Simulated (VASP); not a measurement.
Relaxed, unreconstructed slabs of Pd (fcc). All values below come from PBE GGA, VASP's PBE PAW potentials (set 64) (plane waves; VASP).

Slab and bulk use different k-meshes, so the surface energy is good to a few per cent at best.

### Question
Order the faces (110) [12 atoms], (100) [6 atoms], (111) [7 atoms] by surface energy, lowest first.

### Answer
(111) [7 atoms] (1.40 J/m²), (100) [6 atoms] (1.51 J/m²), (110) [12 atoms] (1.61 J/m²)

### Question
And what are their work functions?

### Answer
(110) [12 atoms] 4.85 eV, (100) [6 atoms] 5.09 eV, (111) [7 atoms] 5.25 eV.

Runs of the series that failed, ran out of time, didn't relax or are held back are left out, and each face is given by its thickest slab.

The cell is a thin slab with vacuum, built from Pd (fcc).
